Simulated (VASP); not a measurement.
Given:

```
CELL_PARAMETERS angstrom
      1.60500    -2.77994     0.00000
      1.60500     2.77994     0.00000
      0.00000     0.00000     5.21000
ATOMIC_POSITIONS crystal
  Mg 0.33333 0.66667 0.25000
  Mg 0.66667 0.33333 0.75000
```

These are r2SCAN meta-GGA, VASP's PBE PAW potentials (set 64) (plane waves; VASP 6.6.1) values and carry that method's errors. Settings: 400 eV cut-off, 12×12×7 Γ-centred mesh, first-order Methfessel-Paxton smearing of 0.10 eV, potentials Mg.

Energy and stress use the plane-wave basis of the starting cell.

Q: The ions, cell shape and volume are relaxed. Give the cell that the relaxation ends in.

A: 
```
CELL_PARAMETERS angstrom
      1.59269    -2.75862     0.00000
      1.59269     2.75862     0.00000
      0.00000     0.00000     5.09946
ATOMIC_POSITIONS crystal
  Mg 0.33333 0.66667 0.25000
  Mg 0.66667 0.33333 0.75000
```
Space group P6_3/mmc (194), at a tolerance of 0.03 Å.

Q: How do energy and volume change from the first to the last step?

A: The energy (σ→0) changes by -4.5 meV/atom and the volume by -3.6 %, in 6 ionic steps.

```json
[
 {"step": "1", "E(σ→0) (eV)": "-8.2903", "max force (eV/Å)": "0.000", "pressure (GPa)": "-1.43", "volume (Å³)": "46.49"},
 {"step": "2", "E(σ→0) (eV)": "-8.2989", "max force (eV/Å)": "0.000", "pressure (GPa)": "-0.30", "volume (Å³)": "45.11"},
 {"step": "3", "E(σ→0) (eV)": "-8.2992", "max force (eV/Å)": "0.000", "pressure (GPa)": "0.00", "volume (Å³)": "44.77"},
 {"step": "4", "E(σ→0) (eV)": "-8.2992", "max force (eV/Å)": "0.000", "pressure (GPa)": "0.04", "volume (Å³)": "44.73"},
 {"step": "5", "E(σ→0) (eV)": "-8.2993", "max force (eV/Å)": "0.000", "pressure (GPa)": "0.02", "volume (Å³)": "44.76"},
 {"step": "6", "E(σ→0) (eV)": "-8.2993", "max force (eV/Å)": "0.000", "pressure (GPa)": "-0.02", "volume (Å³)": "44.81"}
]
```

The compound is Mg in the hcp structure. This run relaxes it. Symmetry was kept, so distortions that lower it aren't found.
